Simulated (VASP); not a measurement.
# K3ScI6 (R-3) in VASP: single point with PBEsol

Aim: the single point of K3ScI6 with PBEsol.

Everything below comes from runs of VASP 6.6.1. Logs are shortened: lines on timing, memory, paths and dates and some standing lists are left out, and cuts for length are marked.

## Step 1: Starting point

Symmetry: R-3, No. 148, trigonal system. The conventional cell has a = 8.692 Å, b = 8.692 Å, c = 19.991 Å, α = 90.00°, β = 90.00°, γ = 120.00°. K (site symmetry -3) has 6 I at 3.44 Å as nearest neighbours. K (site symmetry 3) is surrounded by 6 I at 3.50 to 3.59 Å. Sc (site symmetry -3) is surrounded by 6 I at 2.87 Å. Around I (site symmetry 1) lie 1 Sc at 2.87 Å.

The cell was built by a generator and needn't be a form met in nature.

## Step 2: Single point, PBEsol

The input, INCAR:

```
ALGO = Fast ; EDIFF = 1E-6
ENCUT = 520 ; GGA = PS
ISIF = 2 ; ISMEAR = -1
LASPH = True ; LCHARG = False
LREAL = False ; LWAVE = False
NBANDS = 51 ; NELM = 100
PREC = Accurate ; SIGMA = 0.03
```

The input, KPOINTS:

```
k-points
0
Gamma
  4 4 4
```

The input, POSCAR:

```
K3ScI6
1.0
    4.3458846016      2.5090976462      6.6637850329
   -4.3458846016      2.5090976462      6.6637850329
    0.0000000000     -5.0181952877      6.6637850346
K Sc I
3 1 6
Direct
    0.0000000000      0.0000000000      0.0000000000
    0.7183939412      0.7183939412      0.7183939412
    0.2816060588      0.2816060588      0.2816060588
    0.5000000000      0.5000000000      0.5000000000
    0.7038970534      0.1675663974      0.3806523153
    0.6193476847      0.2961029466      0.8324336026
    0.8324336026      0.6193476847      0.2961029466
    0.1675663974      0.3806523153      0.7038970534
    0.3806523153      0.7038970534      0.1675663974
    0.2961029466      0.8324336026      0.6193476847
```

Potentials or basis: VASP PAW PBE potentials, release 64 (K_sv, Sc_sv, I).

Launch:

```sh
cat potpaw_PBE.64/K_sv/POTCAR potpaw_PBE.64/Sc_sv/POTCAR potpaw_PBE.64/I/POTCAR > POTCAR
mpirun -np 1 vasp_std > vasp.out
```

OUTCAR:

```text
EDIFF = 1E-6
   ENCUT = 520
   GGA = PS
   ISIF = 2
   ISMEAR = -1
   LASPH = True
   LREAL = False
   NELM = 100
   PREC = Accurate

 ion  position               nearest neighbor table
   1  0.000  0.000  0.000-   6 3.44   9 3.44   5 3.44  10 3.44   7 3.44   8 3.44
   2  0.718  0.718  0.718-   8 3.50   9 3.50   5 3.50   7 3.59  10 3.59   6 3.59
   3  0.282  0.282  0.282-   7 3.50   6 3.50  10 3.50   8 3.59   5 3.59   9 3.59
   4  0.500  0.500  0.500-   5 2.87  10 2.87   9 2.87   6 2.87   7 2.87   8 2.87
   5  0.704  0.168  0.381-   4 2.87   1 3.44   2 3.50   3 3.59
   6  0.619  0.296  0.832-   4 2.87   1 3.44   3 3.50   2 3.59
   7  0.832  0.619  0.296-   4 2.87   1 3.44   3 3.50   2 3.59
   8  0.168  0.381  0.704-   4 2.87   1 3.44   2 3.50   3 3.59
   9  0.381  0.704  0.168-   4 2.87   1 3.44   2 3.50   3 3.59
  10  0.296  0.832  0.619-   4 2.87   1 3.44   3 3.50   2 3.59

  LATTYP: Found a trigonal (rhomboedric) cell.
 ALAT       =     8.3419610964
 COS(alpha) =     0.4571872307

  Lattice vectors:

 A1 = (   4.3458846016,   2.5090976462,   6.6637850329)
 A2 = (  -4.3458846016,   2.5090976462,   6.6637850329)
 A3 = (   0.0000000000,  -5.0181952877,   6.6637850346)

Analysis of symmetry for initial positions (statically):
=====================================================================
 Subroutine PRICEL returns:
 Original cell was already a primitive cell.

 Routine SETGRP: Setting up the symmetry group for a
 trigonal (rhombohedral) supercell.

 Subroutine GETGRP returns: Found  6 space group operations
 (whereof  6 operations were pure point group operations)
 out of a pool of 12 trial point group operations.

The static configuration has the point symmetry S_6 .

Analysis of symmetry for dynamics (positions and initial velocities):
=====================================================================
 Subroutine PRICEL returns:
 Original cell was already a primitive cell.

 Routine SETGRP: Setting up the symmetry group for a
 trigonal (rhombohedral) supercell.

 Subroutine GETGRP returns: Found  6 space group operations
 (whereof  6 operations were pure point group operations)
 out of a pool of 12 trial point group operations.

The dynamic configuration has the point symmetry S_6 .

 Subroutine INISYM returns: Found  6 space group operations
 (whereof  6 operations are pure point group operations),
 and found     1 'primitive' translations

----------------------------------------------------------------------------------------

                                     Primitive cell

  volume of cell :     435.9814

  direct lattice vectors                    reciprocal lattice vectors
     4.345884602  2.509097646  6.663785033     0.115051375  0.066424942  0.050021622
    -4.345884602  2.509097646  6.663785033    -0.115051375  0.066424942  0.050021622
     0.000000000 -5.018195288  6.663785035     0.000000000 -0.132849885  0.050021622

  length of vectors
     8.341961096  8.341961096  8.341961096     0.141955115  0.141955115  0.141955115

  position of ions in fractional coordinates (direct lattice)
     0.000000000  0.000000000  0.000000000
     0.718393941  0.718393941  0.718393941
     0.281606059  0.281606059  0.281606059
     0.500000000  0.500000000  0.500000000
     0.703897053  0.167566397  0.380652315
     0.619347685  0.296102947  0.832433603
     0.832433603  0.619347685  0.296102947
     0.167566397  0.380652315  0.703897053
     0.380652315  0.703897053  0.167566397
     0.296102947  0.832433603  0.619347685

  ion indices of the primitive-cell ions
   primitive index   ion index
                 1           1
                 2           2
                 3           3
                 4           4
                 5           5
                 6           6
                 7           7
                 8           8
                 9           9
                10          10

----------------------------------------------------------------------------------------

 KPOINTS: k-points

Automatic generation of k-mesh.
 Grid dimensions read from file:
 generate k-points for:    4    4    4

 Generating k-lattice:

  Cartesian coordinates                     Fractional coordinates (reciprocal lattice)
     0.028762844  0.016606236  0.012505405     0.250000000 -0.000000000  0.000000000
    -0.028762844  0.016606236  0.012505405    -0.000000000  0.250000000  0.000000000
     0.000000000 -0.033212471  0.012505405     0.000000000  0.000000000  0.250000000

  Length of vectors
     0.035488779  0.035488779  0.035488779

  Shift w.r.t. Gamma in fractional coordinates (k-lattice)
     0.000000000  0.000000000  0.000000000

 Subroutine IBZKPT returns following result:
 ===========================================

 Found     14 irreducible k-points:

 Following reciprocal coordinates:
            Coordinates               Weight
  0.000000  0.000000  0.000000      1.000000
  0.250000  0.000000 -0.000000      6.000000
  0.500000  0.000000 -0.000000      3.000000
  0.250000  0.250000 -0.000000      6.000000
  0.500000  0.250000  0.000000      6.000000
  0.500000  0.000000 -0.250000      6.000000
 -0.250000  0.250000  0.000000      6.000000
  0.500000  0.500000 -0.000000      3.000000
  0.250000  0.250000  0.250000      2.000000
  0.500000  0.250000  0.250000      6.000000
 -0.250000  0.250000  0.250000      6.000000
  0.500000  0.500000  0.250000      6.000000
 -0.250000  0.500000  0.250000      6.000000
  0.500000  0.500000  0.500000      1.000000
   k-points           NKPTS =     14   k-points in BZ     NKDIM =     14   number of bands    NBANDS=     51
   number of dos      NEDOS =    301   number of ions     NIONS =     10
   total plane-waves  NPLWV = 262144
   dimension x,y,z NGX =    64 NGY =   64 NGZ =   64
   dimension x,y,z NGXF=   128 NGYF=  128 NGZF=  128
   ions per type =               3   1   6
   NGX,Y,Z   is equivalent  to a cutoff of  12.75, 12.75, 12.75 a.u.
   NGXF,Y,Z  is equivalent  to a cutoff of  25.51, 25.51, 25.51 a.u.
 SYSTEM =  unknown system
   PREC   = accura    normal or accurate (medium, high low for compatibility)
   ISTART =      0    job   : 0-new  1-cont  2-samecut
   ICHARG =      2    charge: 1-file 2-atom 10-const
   ISPIN  =      1    spin polarized calculation?
   LNONCOLLINEAR =      F non collinear calculations
   LSORBIT =      F    spin-orbit coupling
   LASPH  =      T    aspherical Exc in radial PAW
   ENCUT  =  520.0 eV  38.22 Ry    6.18 a.u.  15.51 15.51 15.51*2*pi/ulx,y,z
   NELM   =    100;   NELMIN=  2; NELMDL= -5     # of ELM steps
   EDIFF  = 0.1E-05   stopping-criterion for ELM
   LREAL  =      F    real-space projection
   EDIFFG = 0.1E-04   stopping-criterion for IOM
   NSW    =      0    number of steps for IOM
   IBRION =     -1    ionic relax: 0-MD 1-quasi-New 2-CG
   NFREE  =      0    steps in history (QN), initial steepest desc. (CG)
   ISIF   =      2    stress and relaxation
   ISYM   =      2    0-nonsym 1-usesym 2-fastsym
   POTIM  = 0.5000    time-step for ionic-motion
   TEBEG  =    0.0;   TEEND  =   0.0 temperature during run
   PSTRESS=    0.0 pullay stress
   NELECT =      80.0000    total number of electrons
   NUPDOWN=      -1.0000    fix difference up-down
   EMIN   =  10.00;   EMAX   =-10.00  energy-range for DOS
   EFERMI =   0.00;   METHOD = LEGACY
   ISMEAR =    -1;   SIGMA  =   0.03  broadening in eV -4-tet -1-fermi 0-gaus
   EFERMI_NEDOS =   21; number of points for ismear=-14 and -15
   IALGO  =     68    algorithm
   IMIX   =      4    mixing-type and parameters
     AMIX     =   0.40;   BMIX     =  1.00
     AMIX_MAG =   1.60;   BMIX_MAG =  1.00
  volume/ion in A,a.u.               =      43.60       294.21
  Fermi-wavevector in a.u.,A,eV,Ry     =   0.930284  1.757982 11.774864  0.865428
  Thomas-Fermi vector in A             =   2.056656
   LORBIT       =      0    0 simple, 1 ext, 2 COOP (PROOUT), +10 PAW based schemes
   GGA     = PS    functional components
   LHFCALC =     F    Hartree Fock is set to
   AEXX    =    0.0000 exact exchange contribution
   IVDW    =     0    specifies the selected vdW correction
   LEPSILON=     F    determine dielectric tensor
   LRPA    =     F    only Hartree local field effects (RPA)
 non-spin polarized calculation
 RMM-DIIS sequential band-by-band and
  energy-cutoff  :      520.00
  volume of cell :      435.98
 maximum number of plane-waves:     11761
 NGX is ok and might be reduce to    64
   NGX = 31   NGY = 31   NGZ = 31

 number of electron      80.0000000 magnetization

 Free energy of the ion-electron system (eV)
  ---------------------------------------------------
  ext. energy  EPLUGINS =         0.00000000
  ---------------------------------------------------
  free energy    TOTEN  =       -34.10672988 eV

  energy without entropy =      -34.10672988  energy(sigma->0) =      -34.10672988

 E-fermi :   1.0899     XC(G=0):  -7.4470

 val. band max:        0.3540733982   @ k =   0.0000   0.0000   0.0000
 cond. band min:       2.8533535112   @ k =   0.5000   0.5000  -0.0000
 fundamental gap:      2.4992801129
 Fermi energy:         1.0898955580

 k-point     1 :       0.0000    0.0000    0.0000
  band No.  band energies     occupation
      1     -48.7395      2.00000
      2     -28.4280      2.00000
      3     -28.4184      2.00000
      4     -28.4181      2.00000
      5     -27.4324      2.00000
      6     -27.4259      2.00000
[... 43 lines left out ...]
     50       6.4111      0.00000
     51       6.4289      0.00000

 k-point     2 :       0.2500    0.0000   -0.0000
  band No.  band energies     occupation
      1     -48.7395      2.00000
      2     -28.4280      2.00000
      3     -28.4184      2.00000
      4     -28.4181      2.00000
      5     -27.4324      2.00000
      6     -27.4259      2.00000
[... 640 lines left out ...]
 k-point    14 :       0.5000    0.5000    0.5000
  band No.  band energies     occupation
      1     -48.7395      2.00000
      2     -28.4280      2.00000
      3     -28.4184      2.00000
      4     -28.4181      2.00000
      5     -27.4323      2.00000
      6     -27.4259      2.00000
[... 43 lines left out ...]
     50       6.3505      0.00000
     51       6.6780      0.00000

------------------------ aborting loop because EDIFF is reached ----------------------------------------

  FORCE on cell =-STRESS in cart. coord.  units (eV):
  Direction    XX          YY          ZZ          XY          YZ          ZX
  --------------------------------------------------------------------------------------
  -------------------------------------------------------------------------------------
  Total        0.1241231      0.1241231      0.1221041     -0.0000001      0.0000000     -0.0000000
  in kB        0.4561370      0.4561370      0.4487174     -0.0000004      0.0000000     -0.0000000
  external PRESSURE =       0.4536638 kB  Pullay stress =       0.0000000 kB

 VOLUME and BASIS-vectors are now :
 -----------------------------------------------------------------------------
  energy-cutoff  :      520.00
  volume of cell :      435.98
      direct lattice vectors                 reciprocal lattice vectors
     4.345884602  2.509097646  6.663785033     0.115051375  0.066424942  0.050021622
    -4.345884602  2.509097646  6.663785033    -0.115051375  0.066424942  0.050021622
     0.000000000 -5.018195288  6.663785035     0.000000000 -0.132849885  0.050021622

 POSITION                                       TOTAL-FORCE (eV/Angst)
 -----------------------------------------------------------------------------------
      0.00000      0.00000      0.00000         0.000000     -0.000000      0.000000
      0.00000      0.00000     14.36167         0.000000     -0.000000     -0.008144
      0.00000      0.00000      5.62969         0.000000      0.000000      0.008144
      0.00000      0.00000      9.99568         0.000000     -0.000000      0.000000
      2.33083      0.27640      8.34383         0.009061      0.001504     -0.002412
      1.40478     -1.88036     11.64752         0.005833     -0.007095      0.002412
      0.92605      2.15676     11.64752         0.003228      0.008599      0.002412
     -0.92605     -2.15676      8.34383        -0.003228     -0.008599     -0.002412
     -1.40478      1.88036      8.34383        -0.005833      0.007095     -0.002412
     -2.33083     -0.27640     11.64752        -0.009061     -0.001504      0.002412
 -----------------------------------------------------------------------------------
    total drift:                                0.000000      0.000000     -0.000000

  FREE ENERGIE OF THE ION-ELECTRON SYSTEM (eV)
  ---------------------------------------------------
  free  energy   TOTEN  =       -34.1067298790 eV

  energy  without entropy=      -34.1067298790  energy(sigma->0) =      -34.10672988
```

Run time: 22 min. Hardware: 1 thread of Intel Xeon 6975P-C (Granite Rapids), shared host; peak memory 0.74 GiB.

Results:

* Free energy: -34.1067 eV
* Pressure: 0.0 GPa
* Largest force: 0.009 eV/Å
* Band gap on the k mesh: 2.50 eV, indirect (least direct gap 2.52 eV)

Forces in eV/Å, atoms in the order of the input:
```
K    0.000  0.000  0.000
K    0.000  0.000 -0.008
K    0.000  0.000  0.008
Sc   0.000  0.000  0.000
I    0.009  0.002 -0.002
I    0.006 -0.007  0.002
I    0.003  0.009  0.002
I   -0.003 -0.009 -0.002
I   -0.006  0.007 -0.002
I   -0.009 -0.002  0.002
```

Caveat: the PAW data sets were made with another functional, which shifts forces and pressure a little; spin-orbit coupling is left out, which moves the levels of the heavy elements. A k mesh can miss the band edges.
